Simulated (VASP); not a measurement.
```xyz
2
Lattice="0.0000 2.9998 2.9998 2.9998 0.0000 2.9998 2.9998 2.9998 0.0000" Properties=species:S:1:pos:R:3 pbc="T T T"
Hg     2.9998     5.9996     2.9998
S      1.4999     1.4999     1.4999
```

The numbers are results of PBE GGA, VASP's PBE PAW potentials (set 64) (plane waves; VASP 6.6.1), not measurements. Numerical set-up: 480 eV cut-off, 10×10×10 Γ-centred mesh, first-order Methfessel-Paxton smearing of 0.10 eV, potentials Hg S.

Each row applies one change to this cell, which was relaxed at other settings and keeps the small stress of the first row; at a fixed cut-off the stress holds a Pulay part, so it need not integrate to ΔE exactly. Stress is in GPa, positive when the cell is compressed.

```json
[
 {"change": "none", "ΔE (meV/atom)": "0.0", "σxx": "0.10", "σyy": "0.10", "σzz": "0.10", "largest shear component, with its sign (GPa)": "0.00"},
 {"change": "uniaxial strain of -4.0 % along z", "ΔE (meV/atom)": "9.1", "σxx": "2.10", "σyy": "2.10", "σzz": "2.63", "largest shear component, with its sign (GPa)": "0.00"},
 {"change": "biaxial strain of -4.0 % in the yz plane", "ΔE (meV/atom)": "?", "σxx": "?", "σyy": "?", "σzz": "?", "largest shear component, with its sign (GPa)": "?"},
 {"change": "isotropic strain of +1.0 %", "ΔE (meV/atom)": "?", "σxx": "?", "σyy": "?", "σzz": "?", "largest shear component, with its sign (GPa)": "?"}
]
```

Problem. Complete the blanks.

Solution. 
- isotropic strain of +1.0 %, ΔE (meV/atom): 3.2
- isotropic strain of +1.0 %, σxx: -1.38
- isotropic strain of +1.0 %, σyy: -1.38
- isotropic strain of +1.0 %, σzz: -1.38
- isotropic strain of +1.0 %, largest shear component, with its sign (GPa): 0.00
- biaxial strain of -4.0 % in the yz plane, ΔE (meV/atom): 32.9
- biaxial strain of -4.0 % in the yz plane, σxx: 4.71
- biaxial strain of -4.0 % in the yz plane, σyy: 5.21
- biaxial strain of -4.0 % in the yz plane, σzz: 5.21
- biaxial strain of -4.0 % in the yz plane, largest shear component, with its sign (GPa): 0.00

Failed runs are left out, and for metals the shear rows, which the mesh's noise covers.

The compound is HgS in the zinc blende structure, metacinnabar; cinnabar is the stable form.
